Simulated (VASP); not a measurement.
Output of a VASP run:

File OSZICAR:
```
       N       E                     dE             d eps       ncg     rms          rms(c)
DAV:   1     0.129726942224E+03    0.12973E+03   -0.95363E+03  2496   0.141E+03
DAV:   2    -0.167894124180E+02   -0.14652E+03   -0.13943E+03  2960   0.367E+02
DAV:   3    -0.235816309974E+02   -0.67922E+01   -0.67042E+01  3504   0.759E+01
DAV:   4    -0.238335636953E+02   -0.25193E+00   -0.25163E+00  3368   0.134E+01
DAV:   5    -0.238378918777E+02   -0.43282E-02   -0.43279E-02  3404   0.165E+00    0.204E+01
DAV:   6    -0.204609514987E+02    0.33769E+01   -0.18263E+01  3088   0.333E+01    0.845E+00
DAV:   7    -0.203710853783E+02    0.89866E-01   -0.12630E+00  3240   0.881E+00    0.575E+00
DAV:   8    -0.203526360630E+02    0.18449E-01   -0.24252E-01  2932   0.442E+00    0.999E-01
DAV:   9    -0.203457013617E+02    0.69347E-02   -0.63030E-02  3220   0.162E+00    0.448E-01
DAV:  10    -0.203452926849E+02    0.40868E-03   -0.46662E-03  2904   0.750E-01    0.205E-01
DAV:  11    -0.203452708184E+02    0.21866E-04   -0.38018E-04  2924   0.217E-01    0.341E-02
DAV:  12    -0.203452672721E+02    0.35463E-05   -0.77190E-06  3472   0.285E-02    0.743E-03
DAV:  13    -0.203452673556E+02   -0.83450E-07   -0.61581E-07  2944   0.741E-03
   1 F= -.21160665E+02 E0= -.21160301E+02  d E =-.109306E-02
```

### OUTCAR
```
------------------------ aborting loop because EDIFF is reached ----------------------------------------
 Edisp (eV)   -0.81540
  FORCE on cell =-STRESS in cart. coord.  units (eV):
  Direction    XX          YY          ZZ          XY          YZ          ZX
  --------------------------------------------------------------------------------------
  Total      -2.10160    -2.10160    -2.10160     0.00000    -0.00000     0.00000
  in kB    -133.99678  -133.99678  -133.99678     0.00000    -0.00000     0.00000
  external pressure =     -134.00 kB  Pullay stress =        0.00 kB
  volume of cell :       25.13
      direct lattice vectors                 reciprocal lattice vectors
     0.000000000  2.324764759  2.324764759    -0.215075525  0.215075525  0.215075525
     2.324764759  0.000000000  2.324764759     0.215075525 -0.215075525  0.215075525
     2.324764759  2.324764759  0.000000000     0.215075525  0.215075525 -0.215075525
  FREE ENERGIE OF THE ION-ELECTRON SYSTEM (eV)
  ---------------------------------------------------
  free  energy   TOTEN  =       -21.1606652410 eV

  energy  without entropy=      -21.1595721794  energy(sigma->0) =      -21.16030089
```
(Selected blocks of OUTCAR.)

File POSCAR:
```
ZrN
1
    0.0000000000     2.3247647590     2.3247647590
    2.3247647590     0.0000000000     2.3247647590
    2.3247647590     2.3247647590     0.0000000000
Zr N
1 1
Direct
  0.0000000000   0.0000000000   0.0000000000
  0.5000000000   0.5000000000   0.5000000000
```

### Question
Reconstruct the remaining input files.

### Answer
One answer among several that fit: the input of the run itself, PBE GGA with D3 dispersion (Becke-Johnson damping), plane waves, VASP's PBE PAW potentials (set 64).

KPOINTS:
```
Automatic mesh
0
Gamma
14 14 14
0 0 0
```

### INCAR
```
SYSTEM = ZrN
PREC = Accurate
ENCUT = 520
EDIFF = 1E-7
NELM = 100
ALGO = Normal
LREAL = .FALSE.
LASPH = .TRUE.
ISMEAR = 1
SIGMA = 0.1
GGA = PE
IVDW = 12
LMAXMIX = 4
LWAVE = .FALSE.
LCHARG = .FALSE.
ISIF = 2
```

POTCAR, in this order: Zr_sv N (PBE.64 set). Program: vasp_std.

The compound is ZrN in the rock salt structure. This cell is one point of a volume scan, at 1.06 of the reference volume. The electron count is odd and the run is not spin-polarised, which forces a metal.
